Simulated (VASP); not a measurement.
All values below come from PBEsol GGA, VASP's PBE PAW potentials (set 64) (plane waves; VASP 6.6.1).

VASP ran on this input.

### KPOINTS
```
Automatic mesh
0
Gamma
5 5 3
0 0 0
```

POSCAR:
```
MnAs
1
    1.8600000000    -3.2216140000     0.0000000000
    1.8600000000     3.2216140000     0.0000000000
    0.0000000000     0.0000000000     5.7000000000
Mn As
2 2
Direct
  0.0000000000   0.0000000000   0.5000000000
  0.0000000000   0.0000000000   0.0000000000
  0.3333330000   0.6666670000   0.2500000000
  0.6666670000   0.3333330000   0.7500000000
```

**INCAR**
```
LMAXMIX  =  4   # l cut-off of mixed one-centre charges
LWAVE  =  .FALSE.
LORBIT  =  11   # lm-projected
SYSTEM  =  MnAs
ISPIN  =  2
EDIFF  =  1E-6
GGA  =  PS
ISMEAR  =  -1   # Fermi-Dirac
LASPH  =  .TRUE.   # aspherical one-centre terms
LCHARG  =  .FALSE.
ENCUT  =  300
ALGO  =  Normal   # blocked Davidson
ISIF  =  2
LREAL  =  .FALSE.
NELM  =  100   # most electronic steps
PREC  =  Accurate
MAGMOM  =  2*3.5 2*0.0
SIGMA  =  0.1
```

POTCAR, in this order: Mn_pv As (PBE.64 set). Program: vasp_std.

At this cut-off the stress carries a Pulay error, which pulls relaxed volumes low. The moments were started parallel, and other spin orders were not tried in this run.

What does the run give for the energy per atom (σ→0), cell moment, pressure, band gap (on the k-mesh)?

```json
{
  "energy per atom (σ→0)": "-7.553 eV/atom",
  "cell_moment": "6.44 μB",
  "band gap (on the k-mesh)": "none (metal, semimetal or under 0.01 eV)",
  "pressure": "-83.9 kbar"
}
```

### OSZICAR
```
...
DAV:   9    -0.302522856517E+02    0.28737E-02   -0.19836E-01  1120   0.370E+00    0.152E+00
DAV:  10    -0.302555688861E+02   -0.32832E-02   -0.27140E-02  1122   0.934E-01    0.893E-01
DAV:  11    -0.302575828848E+02   -0.20140E-02   -0.88057E-03  1152   0.812E-01    0.263E-01
DAV:  12    -0.302578110243E+02   -0.22814E-03   -0.13048E-03  1218   0.285E-01    0.605E-02
DAV:  13    -0.302578180245E+02   -0.70003E-05   -0.85699E-05  1088   0.554E-02    0.234E-02
DAV:  14    -0.302578197615E+02   -0.17370E-05   -0.21488E-05  1156   0.347E-02    0.111E-02
DAV:  15    -0.302578190708E+02    0.69075E-06   -0.21691E-06   870   0.132E-02
   1 F= -.30257819E+02 E0= -.30210570E+02  d E =-.944978E-01  mag=     6.4383
```

The structure is a typed MnAs crystal. The cell was not relaxed at this level. The k-mesh is coarse (spacing up to 0.39 per Å, 2π included), so the numbers may not be converged in it.
